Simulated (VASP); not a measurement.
Method: rev-vdW-DF2, VASP's PBE PAW potentials (set 64) (plane waves; VASP 6.6.1).

A VASP calculation is set up with these files.

INCAR:
```
# general
SYSTEM   = ZnTe
PREC     = Accurate
ENCUT    = 520   # plane-wave cut-off (eV)
LREAL    = .FALSE.   # projection in real space or not
LASPH    = .TRUE.   # aspherical one-centre terms

# electronic loop
EDIFF    = 1E-6   # SCF stop (eV)
NELM     = 100
ALGO     = Normal
LMAXMIX  = 4

# smearing
ISMEAR   = 0   # Gaussian
SIGMA    = 0.05   # width (eV)

# functional
GGA      = MK
LUSE_VDW = .TRUE.
AGGAC    = 0.0
PARAM1   = 0.1234568
PARAM2   = 0.7114
ZAB_VDW  = -1.8867

# ions
IBRION   = 2   # conjugate gradients
NSW      = 60
ISIF     = 3   # ions, shape and volume
EDIFFG   = -0.01

# output
LWAVE    = .FALSE.
LCHARG   = .FALSE.
```

KPOINTS:
```
K-points
0
G
 7 7 7
```

### POSCAR
```
ZnTe
1
    0.0000000000     3.0500000000     3.0500000000
    3.0500000000     0.0000000000     3.0500000000
    3.0500000000     3.0500000000     0.0000000000
Zn Te
1 1
Direct
  0.0000000000   0.0000000000   0.0000000000
  0.2500000000   0.2500000000   0.2500000000
```

POTCAR, in this order: Zn Te (PBE.64 set). Program: vasp_std.

What will the output report for the number of irreducible k-points (NKPTS), largest plane-wave count, number of space-group operations, FFT grid (NGX, NGY, NGZ)?

```yaml
number of irreducible k-points (NKPTS): 20
largest_plane_wave_count: 1541
number_of_space_group_operations: 24
FFT grid (NGX, NGY, NGZ): 32 × 32 × 32
```

The compound is ZnTe in the zinc blende structure. This run relaxes it. Symmetry was kept, so distortions that lower it aren't found.
